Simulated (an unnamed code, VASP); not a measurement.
# ZrTeSe: VASP beside the unnamed code

One calculation is typed for both programs; each brings its own data sets. How far apart do they land? The cell is taken from a series of runs on this material, whose earlier steps may have relaxed, scaled, displaced or heated it; both programs get it as it stands.

Method: plane waves, with VASP 6.6.1 beside it; PBE, in the unnamed code.

## Step 1: The starting structure

The cell holds 3 atoms: 1 Zr, 1 Se and 1 Te. Its edges and angles: a = 3.889 Å, b = 3.889 Å, c = 30.000 Å, α = 90.0°, β = 90.0°, γ = 120.0°. Vacuum lies along c.

## Step 2: unnamed code: zone-centre phonons, PBE

The unnamed code runs on its PAW soft_1 files.

Second derivatives magnify differences that forces hide, and they need a tight electronic threshold.

File input.yaml:

```yaml
crystal:
  lattice:
    - [3.8889826561, 0.0, 0.0]
    - [-1.9444913281, 3.3679577751, 0.0]
    - [0.0, 0.0, 30.0]
  atoms:
    - { symbol: Zr, position: [0.0, 0.0, 0.3367355021] }
    - { symbol: Se, position: [0.3333333333, 0.6666666667, 0.3860760934] }
    - { symbol: Te, position: [0.6666666667, 0.3333333333, 0.2738550712] }
  periodic: [true, true, false]
kpoints:
  mp_grid: { grid: [12, 12, 1] }
hamiltonian:
  xc: pbe
  pseudopotentials: { kind: paw, paw: { folder: soft_1 } }
scf:
  occupations: { method: methfessel_paxton, width: 0.2 }
output:
  eigenvalues: true
phonons:
  method: dfpt
```

On the command line:

```sh
$ dft run input.yaml --threads 4 --pin off --max-ram 16384MiB --backend cpu --events-out ev --progress --plain --runs-dir out
```

Numbers of over 12 decimals in the logs are rounded to 6 here.

Log:

```text
Engine: dft, aarch64-unknown-linux-gnu
Pseudopotentials: kind: paw
Pseudopotential: Zr, paw, valence charge 12, recommended cutoff 420 eV (normal), soft_1/Zr.paw
Pseudopotential: Se, paw, valence charge 16, recommended cutoff 420 eV (normal), soft_1/Se.paw
Pseudopotential: Te, paw, valence charge 16, recommended cutoff 420 eV (normal), soft_1/Te.paw
Functional definition: PBE
  parameter kappa = 0.804
  parameter beta = 0.066725
  exchange = pbe_x(kappa = kappa, mu = beta*pi^2/3)
  correlation = pbe_c(beta = beta)
Crystal: 3 atoms, lattice volume = 392.938 Å³
Basis set: ecut = 420 eV, 7805 PW (Γ), exchange–correlation on 54×54×432 points (8 copies of the dense FFT grid, shifted against one another)
Bands: 27, of which v1, the nominal top of the filled ones, is band 22 counted from 1 (21 counted from 0)
Symmetry: 6 space group operations
k-points: 43 of 144 (irreducible under 2 space group operations, time reversal used)
Non-local potential: Zr, projectors of the file, l = 0: 3, l = 1: 2, l = 2: 2, l = 3: 1
Non-local potential: Se, projectors of the file, l = 0: 2, l = 1: 2, l = 2: 3, l = 3: 1
Non-local potential: Te, projectors of the file, l = 0: 2, l = 1: 2, l = 2: 2, l = 3: 1
PAW form: soft (Blöchl's): semilocal exchange-correlation on the pseudo side does not see the compensation charge
PAW one-centre angular grid: Zr, 590 points (default); XC on 64 Gauss nodes
PAW one-centre angular grid: Se, 590 points (default); XC on 64 Gauss nodes
PAW one-centre angular grid: Te, 590 points (default); XC on 64 Gauss nodes
Initial density: superposition of atomic densities (neutral atoms: chi_scale 0, normalization atom)
Initial wavefunctions: pseudopotential atomic-orbital guess
Functional: x = pbe(κ = 0.804, μ = 0.219515), c = pbe(β = 0.066725)
iter 1 solved again at ethr=3.07e-3 eV; its pass at ethr=3.10e-3 eV (dr2=1.35e0 eV) is discarded
SCF iter   1: F=—  HF=-16636.711274 eV  |F-HF|=—  |Δ(HF+E_count)|=         —  Δρ=1.46e-2  dr2=1.36e0  ethr=3.07e-3  ⟨swp⟩=1.1  Hψ=9266  notcnv=0
preconditioner: auto → LDOS  [metal: Δε(μ)=0.088 eV  Ē_g=7.618 eV  σ=0.200 eV  W_gap=0.35  n_scr=36 (ndim 8)  ℏωp=7.5 eV  f_vac=0.751  D(μ)=0.40/eV (n_scr^D=4)  β→1.0]
SCF iter   2: F=—  HF=-16636.902481 eV  |F-HF|=—  |Δ(HF+E_count)|=   1.91e-1  S|Δr|=    0.00e0  Δρ=1.28e-2  dr2=2.24e0  ethr=3.07e-3  ⟨swp⟩=6.0  Hψ=3209  notcnv=0  defer=1
SCF iter   3: F=—  HF=-16636.386647 eV  |F-HF|=—  |Δ(HF+E_count)|=   5.16e-1  S|Δr|=    0.00e0  Δρ=2.83e-3  dr2=2.93e-1  ethr=3.07e-3  ⟨swp⟩=4.1  Hψ=3029  notcnv=0  defer=4
SCF iter   4: F=—  HF=-16636.370312 eV  |F-HF|=—  |Δ(HF+E_count)|=   1.63e-2  S|Δr|=    0.00e0  Δρ=1.43e-3  dr2=1.70e-2  ethr=6.67e-4  ⟨swp⟩=2.4  Hψ=1774  notcnv=0  defer=4
SCF iter   5: F=—  HF=-16636.368438 eV  |F-HF|=—  |Δ(HF+E_count)|=   1.87e-3  S|Δr|=    0.00e0  Δρ=4.52e-4  dr2=1.02e-3  ethr=3.85e-5  ⟨swp⟩=3.4  Hψ=2477  notcnv=0  defer=4
SCF iter   6: F=—  HF=-16636.368350 eV  |F-HF|=—  |Δ(HF+E_count)|=   8.73e-5  S|Δr|=    0.00e0  Δρ=1.52e-4  dr2=1.74e-4  ethr=2.32e-6  ⟨swp⟩=3.5  Hψ=2284  notcnv=0  defer=4
SCF iter   7: F=—  HF=-16636.368368 eV  |F-HF|=—  |Δ(HF+E_count)|=   1.75e-5  S|Δr|=    0.00e0  Δρ=2.67e-5  dr2=4.24e-6  ethr=3.95e-7  ⟨swp⟩=2.7  Hψ=1665  notcnv=0  defer=4
SCF iter   8: F=—  HF=-16636.368444 eV  |F-HF|=—  |Δ(HF+E_count)|=   7.59e-5  S|Δr|=    0.00e0  Δρ=8.87e-6  dr2=4.69e-7  ethr=9.64e-9  ⟨swp⟩=4.2  Hψ=2837  notcnv=0  defer=4
SCF iter   9: F=—  HF=-16636.368444 eV  |F-HF|=—  |Δ(HF+E_count)|=   5.62e-7  S|Δr|=    0.00e0  Δρ=3.24e-6  dr2=4.71e-8  ethr=1.07e-9  ⟨swp⟩=2.7  Hψ=2029  notcnv=0  defer=4
SCF iter  10: F=—  HF=-16636.368444 eV  |F-HF|=—  |Δ(HF+E_count)|=   1.50e-7  S|Δr|=    0.00e0  Δρ=8.20e-7  dr2=2.72e-9  ethr=1.07e-10  ⟨swp⟩=3.8  Hψ=2637  notcnv=0  defer=4
SCF iter  11: F=—  HF=-16636.368445 eV  |F-HF|=—  |Δ(HF+E_count)|=   2.60e-8  S|Δr|=    0.00e0  Δρ=1.75e-7  dr2=1.44e-10  ethr=6.18e-12  ⟨swp⟩=3.2  Hψ=2278  notcnv=0  defer=4
SCF iter  12: F=-16636.368445 eV  HF=-16636.368445 eV  |F-HF|=3.02e-10  |Δ(HF+E_count)|=   1.85e-9  S|Δr|=    0.00e0  Δρ=3.67e-8  dr2=4.45e-12  ethr=1.00e-12  ⟨swp⟩=14.8  Hψ=9808  notcnv=0
SCF 1 converged in 12 iterations: F = -16636.368445 eV  dr2 = 4.45e-12
  greatest PAW one-centre occupation: 1.000 electrons in one spin orbital (limit 2), on the Se atom at site 1 (counted from 0), in its partial waves of l = 2
DFPT response loops at Γ: preconditioner auto → none (partly filled bands, converged f_vac=0.759); β = 0.50; Broyden in place of MSR1
SCF converged after 12 iterations
Stability not checked: this state was not tested for a lower state beside it, because cold or Methfessel-Paxton smearing, or corrected tetrahedra, fill the levels in a way that the test cannot read (fill_not_monotonic; see scf.lower_state_search)
Free energy (F): -16636.368445 eV
Harris-Foulkes:  -16636.368445 eV  (|F-HF|=3.02e-10)
Internal energy: -16636.369303 eV  (E = F + TS)
E sigma→0 (E₀):  -16636.368659 eV
Entropy (-TS):   0.000859 eV (0.286 meV/atom)
Fermi energy:    -4.903976 eV
Step filling:    the computed levels leave a gap of 0.0000 eV = 0.0 smearing widths at the electron count; against every level under it full and every level over it empty, smearing changes F+E_penalty+E_count by -0.366 meV and its σ→0 estimate by -0.581 meV
--- Per-component energies (eV) ---
  E_band       = -1398.443838
  E_kinetic    = 597.561538
  E_local      = -81917.591750  (includes V_loc(G=0)·N_el)
  E_nonlocal   = -214.583992
  E_hartree    = 40595.443160
  E_xc         = -362.070456
  E_vxc        = -374.755426  (∫ρ·V_xc dr)
  E_paw        = -9765.901131  (= ΣΔE_a)
  E_vpaw       = -679.960297  (= ΣTr[D̂ρ^β])
  E_aug_tail   = -0.000314  (compensation charges beyond the density's cutoff)
  E_ewald      = 34430.773642
  E_smearing   = 0.000859  (= −TS)
  E_closure    = -0.000000  (closes the sum)
  Σ components = -16636.368445   (vs F -16636.368445, Δ=0.00e0)
--- Band table (eV; the first three rows and the last of 43) ---
  k-point 0: bands = [... 18 lower, -7.7113, -6.5140, -4.6992, -4.6992, -4.2652, -4.2652, -3.7586, -1.1560, ... 1 higher]
  k-point 1: bands = [... 18 lower, -7.6893, -6.3476, -5.3982, -5.0608, -4.1610, -3.8906, -3.5375, -1.4987, ... 1 higher]
  k-point 2: bands = [... 18 lower, -7.6420, -6.5492, -6.0450, -5.4843, -4.2917, -3.4487, -3.2596, -1.9233, ... 1 higher]
  k-point 42: bands = [... 18 lower, -8.0047, -7.5762, -7.2667, -6.6863, -3.8461, -3.3471, -2.7390, -1.8104, ... 1 higher]
--- Phonons (Γ-DFPT): 6 representative perturbations + reference, on 43 of 144 k-points (Σ response iterations 27) ---
  k mesh reduced under 2 symmetry operations, with k and −k counted as one. Each operation leaves every solved perturbation unchanged. A smaller set is not used because it would not reduce the number of displacements times k-points to solve
  ASR residual: 1.111e-4 → 0.000e0 eV/Å²; symmetrization residual: 8.033e-5 eV/Å²
  ASR residual per site (eV/Å²): 1.11e-4 6.02e-5 6.77e-5
  Γ frequencies (cm⁻¹): 0.00 0.00 0.00 93.25 93.25 142.81 142.81 153.67 236.29
  non-analytic LO–TO correction: not included (Born effective charges unavailable; polar crystals: no LO–TO splitting at Γ)
```

The job ended after 99 s (4 threads of Arm Neoverse V2, shared host; peak memory 1.9 GiB).

[end of part 1 of 2]

[Lines on the potential files, build, host, timing and source positions are cut from VASP's logs without a mark.]

[Logs are printed without paths, hosts, clocks, repeated set-up lines and the standing remarks that a program may print on its own settings, such as how far it seeks lower states.]

[Hosts, paths, dates, database ids (printed as entryN), source tags and the programs' standing remarks are cut or masked in the printed files.]

[VASP runs that did not converge can be left out without a line of their own.]
